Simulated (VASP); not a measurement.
These are PBE GGA, VASP's PBE PAW potentials (set 64) (plane waves; VASP 6.6.1) values and carry that method's errors.

VASP input:

POSCAR:
```
Sn32S64
1.0
 14.7908999656   0.0000000000   0.0000000000
 -7.3954499828  12.8092931592   0.0000000000
  0.0000000000   0.0000000000  13.5788877447
Sn S
32 64
Direct
  0.0833330000   0.1666670000   0.6249106922
  0.1666670000   0.0833330000   0.1249106922
  0.0833330000   0.4166670000   0.6249106922
  0.1666670000   0.3333330000   0.1249106922
  0.0833330000   0.6666670000   0.6249106922
  0.1666670000   0.5833330000   0.1249106922
  0.0833330000   0.9166670000   0.6249106922
  0.1666670000   0.8333330000   0.1249106922
  0.3333330000   0.1666670000   0.6249106922
  0.4166670000   0.0833330000   0.1249106922
  0.3333330000   0.4166670000   0.6249106922
  0.4166670000   0.3333330000   0.1249106922
  0.3333330000   0.6666670000   0.6249106922
  0.4166670000   0.5833330000   0.1249106922
  0.3333330000   0.9166670000   0.6249106922
  0.4166670000   0.8333330000   0.1249106922
  0.5833330000   0.1666670000   0.6249106922
  0.6666670000   0.0833330000   0.1249106922
  0.5833330000   0.4166670000   0.6249106922
  0.6666670000   0.3333330000   0.1249106922
  0.5833330000   0.6666670000   0.6249106922
  0.6666670000   0.5833330000   0.1249106922
  0.5833330000   0.9166670000   0.6249106922
  0.6666670000   0.8333330000   0.1249106922
  0.8333330000   0.1666670000   0.6249106922
  0.9166670000   0.0833330000   0.1249106922
  0.8333330000   0.4166670000   0.6249106922
  0.9166670000   0.3333330000   0.1249106922
  0.8333330000   0.6666670000   0.6249106922
  0.9166670000   0.5833330000   0.1249106922
  0.8333330000   0.9166670000   0.6249106922
  0.9166670000   0.8333330000   0.1249106922
  0.1666670000   0.0833330000   0.7334727731
  0.0833330000   0.1666670000   0.2334727731
  0.0000000000   1.0000000000   0.0166165347
  0.0000000000   1.0000000000   0.5166165347
  0.1666670000   0.3333330000   0.7334727731
  0.0833330000   0.4166670000   0.2334727731
  0.0000000000   0.2500000000   0.0166165347
  0.0000000000   0.2500000000   0.5166165347
  0.1666670000   0.5833330000   0.7334727731
  0.0833330000   0.6666670000   0.2334727731
  0.0000000000   0.5000000000   0.0166165347
  0.0000000000   0.5000000000   0.5166165347
  0.1666670000   0.8333330000   0.7334727731
  0.0833330000   0.9166670000   0.2334727731
  0.0000000000   0.7500000000   0.0166165347
  0.0000000000   0.7500000000   0.5166165347
  0.4166670000   0.0833330000   0.7334727731
  0.3333330000   0.1666670000   0.2334727731
  0.2500000000   1.0000000000   0.0166165347
  0.2500000000   1.0000000000   0.5166165347
  0.4166670000   0.3333330000   0.7334727731
  0.3333330000   0.4166670000   0.2334727731
  0.2500000000   0.2500000000   0.0166165347
  0.2500000000   0.2500000000   0.5166165347
  0.4166670000   0.5833330000   0.7334727731
  0.3333330000   0.6666670000   0.2334727731
  0.2500000000   0.5000000000   0.0166165347
  0.2500000000   0.5000000000   0.5166165347
  0.4166670000   0.8333330000   0.7334727731
  0.3333330000   0.9166670000   0.2334727731
  0.2500000000   0.7500000000   0.0166165347
  0.2500000000   0.7500000000   0.5166165347
  0.6666670000   0.0833330000   0.7334727731
  0.5833330000   0.1666670000   0.2334727731
  0.5000000000   1.0000000000   0.0166165347
  0.5000000000   1.0000000000   0.5166165347
  0.6666670000   0.3333330000   0.7334727731
  0.5833330000   0.4166670000   0.2334727731
  0.5000000000   0.2500000000   0.0166165347
  0.5000000000   0.2500000000   0.5166165347
  0.6666670000   0.5833330000   0.7334727731
  0.5833330000   0.6666670000   0.2334727731
  0.5000000000   0.5000000000   0.0166165347
  0.5000000000   0.5000000000   0.5166165347
  0.6666670000   0.8333330000   0.7334727731
  0.5833330000   0.9166670000   0.2334727731
  0.5000000000   0.7500000000   0.0166165347
  0.5000000000   0.7500000000   0.5166165347
  0.9166670000   0.0833330000   0.7334727731
  0.8333330000   0.1666670000   0.2334727731
  0.7500000000   1.0000000000   0.0166165347
  0.7500000000   1.0000000000   0.5166165347
  0.9166670000   0.3333330000   0.7334727731
  0.8333330000   0.4166670000   0.2334727731
  0.7500000000   0.2500000000   0.0166165347
  0.7500000000   0.2500000000   0.5166165347
  0.9166670000   0.5833330000   0.7334727731
  0.8333330000   0.6666670000   0.2334727731
  0.7500000000   0.5000000000   0.0166165347
  0.7500000000   0.5000000000   0.5166165347
  0.9166670000   0.8333330000   0.7334727731
  0.8333330000   0.9166670000   0.2334727731
  0.7500000000   0.7500000000   0.0166165347
  0.7500000000   0.7500000000   0.5166165347
```

### KPOINTS
```
Automatic mesh
0
Gamma
1 1 1
0 0 0
```

INCAR:
```
SYSTEM = Sn32S64
PREC = Normal
ENCUT = 400
EDIFF = 1E-6
NELM = 100
ALGO = Fast
LREAL = Auto
LASPH = .TRUE.
ISMEAR = 0
SIGMA = 0.05
GGA = PE
LMAXMIX = 4
LWAVE = .FALSE.
LCHARG = .FALSE.
NELMIN = 4
SYMPREC = 1E-4
LVHAR = .TRUE.
LORBIT = 11
```

POTCAR, in this order: Sn S (PBE.64 set). Program: vasp_gam. Read from the step before: WAVECAR.

The run wrote:

**OSZICAR**
```
       N       E                     dE             d eps       ncg     rms          rms(c)
DAV:   1    -0.421817205397E+03   -0.42182E+03   -0.15738E-03   704   0.484E-02    0.832E-02
RMM:   2    -0.421817089145E+03    0.11625E-03   -0.37899E-04   634   0.206E-02    0.155E-02
RMM:   3    -0.421817079132E+03    0.10014E-04   -0.19184E-04   709   0.132E-02    0.158E-02
RMM:   4    -0.421817080732E+03   -0.16001E-05   -0.24259E-05   668   0.654E-03    0.113E-02
RMM:   5    -0.421817080380E+03    0.35115E-06   -0.30583E-06   462   0.252E-03
   1 F= -.42181708E+03 E0= -.42181708E+03  d E =-.381229E-16
```

File OUTCAR:
```
------------------------ aborting loop because EDIFF is reached ----------------------------------------
  FORCE on cell =-STRESS in cart. coord.  units (eV):
  Direction    XX          YY          ZZ          XY          YZ          ZX
  --------------------------------------------------------------------------------------
  Total       10.5178929     10.5178897      4.2322279      0.0000000      0.0000000      0.0000000
  in kB        6.5502121      6.5502101      2.6356981      0.0000000      0.0000000      0.0000000
  external PRESSURE =       5.2453735 kB  Pullay stress =       0.0000000 kB
  volume of cell :     2572.67
      direct lattice vectors                 reciprocal lattice vectors
    14.790899966  0.000000000  0.000000000     0.067609138  0.039034160  0.000000000
    -7.395449983 12.809293159  0.000000000     0.000000000  0.078068320  0.000000000
     0.000000000  0.000000000 13.578887745     0.000000000  0.000000000  0.073643734
  FREE ENERGIE OF THE ION-ELECTRON SYSTEM (eV)
  ---------------------------------------------------
  free  energy   TOTEN  =      -421.8170803804 eV

  energy  without entropy=     -421.8170803804  energy(sigma->0) =     -421.81708038

 total charge

# of ion       s       p       d       tot
------------------------------------------
    1        1.226   1.524   0.379   3.129
    2        1.226   1.524   0.379   3.129
    3        1.226   1.524   0.379   3.129
    4        1.226   1.524   0.379   3.129
    5        1.226   1.524   0.379   3.129
    6        1.226   1.524   0.379   3.129
    7        1.226   1.524   0.379   3.129
    8        1.226   1.524   0.379   3.129
    9        1.226   1.524   0.379   3.129
   10        1.226   1.524   0.379   3.129
   11        1.226   1.524   0.379   3.129
   12        1.226   1.524   0.379   3.129
   13        1.226   1.524   0.379   3.129
   14        1.226   1.524   0.379   3.129
   15        1.226   1.524   0.379   3.129
   16        1.226   1.524   0.379   3.129
   17        1.226   1.524   0.379   3.129
   18        1.226   1.524   0.379   3.129
   19        1.226   1.524   0.379   3.129
   20        1.226   1.524   0.379   3.129
   21        1.226   1.524   0.379   3.129
   22        1.226   1.524   0.379   3.129
   23        1.226   1.524   0.379   3.129
   24        1.226   1.524   0.379   3.129
   25        1.226   1.524   0.379   3.129
   26        1.226   1.524   0.379   3.129
   27        1.226   1.524   0.379   3.129
   28        1.226   1.524   0.379   3.129
   29        1.226   1.524   0.379   3.129
   30        1.226   1.524   0.379   3.129
   31        1.226   1.524   0.379   3.129
   32        1.226   1.524   0.379   3.129
   33        1.362   2.336   0.000   3.698
   34        1.362   2.336   0.000   3.698
   35        1.362   2.337   0.000   3.699
   36        1.362   2.337   0.000   3.699
   37        1.362   2.336   0.000   3.698
   38        1.362   2.336   0.000   3.698
   39        1.362   2.337   0.000   3.699
   40        1.362   2.337   0.000   3.699
   41        1.362   2.336   0.000   3.698
   42        1.362   2.336   0.000   3.698
   43        1.362   2.337   0.000   3.699
   44        1.362   2.337   0.000   3.699
   45        1.362   2.336   0.000   3.698
   46        1.362   2.336   0.000   3.698
   47        1.362   2.337   0.000   3.699
   48        1.362   2.337   0.000   3.699
   49        1.362   2.336   0.000   3.698
   50        1.362   2.336   0.000   3.698
   51        1.362   2.337   0.000   3.699
   52        1.362   2.337   0.000   3.699
   53        1.362   2.336   0.000   3.698
   54        1.362   2.336   0.000   3.698
   55        1.362   2.337   0.000   3.699
   56        1.362   2.337   0.000   3.699
   57        1.362   2.336   0.000   3.698
   58        1.362   2.336   0.000   3.698
   59        1.362   2.337   0.000   3.699
   60        1.362   2.337   0.000   3.699
   61        1.362   2.336   0.000   3.698
   62        1.362   2.336   0.000   3.698
   63        1.362   2.337   0.000   3.699
   64        1.362   2.337   0.000   3.699
   65        1.362   2.336   0.000   3.698
   66        1.362   2.336   0.000   3.698
   67        1.362   2.337   0.000   3.699
   68        1.362   2.337   0.000   3.699
   69        1.362   2.336   0.000   3.698
   70        1.362   2.336   0.000   3.698
   71        1.362   2.337   0.000   3.699
   72        1.362   2.337   0.000   3.699
   73        1.362   2.336   0.000   3.698
   74        1.362   2.336   0.000   3.698
   75        1.362   2.337   0.000   3.699
   76        1.362   2.337   0.000   3.699
   77        1.362   2.336   0.000   3.698
   78        1.362   2.336   0.000   3.698
   79        1.362   2.337   0.000   3.699
   80        1.362   2.337   0.000   3.699
   81        1.362   2.336   0.000   3.698
   82        1.362   2.336   0.000   3.698
   83        1.362   2.337   0.000   3.699
   84        1.362   2.337   0.000   3.699
   85        1.362   2.336   0.000   3.698
   86        1.362   2.336   0.000   3.698
   87        1.362   2.337   0.000   3.699
   88        1.362   2.337   0.000   3.699
...
```
(Selected blocks of OUTCAR.)

The supercell is sampled at Γ alone, which is coarse: total energies, pressure and levels can be off, energies of defects by several tenths of an eV.

The cell is a supercell, built from a database entry that may be metastable or hypothetical.
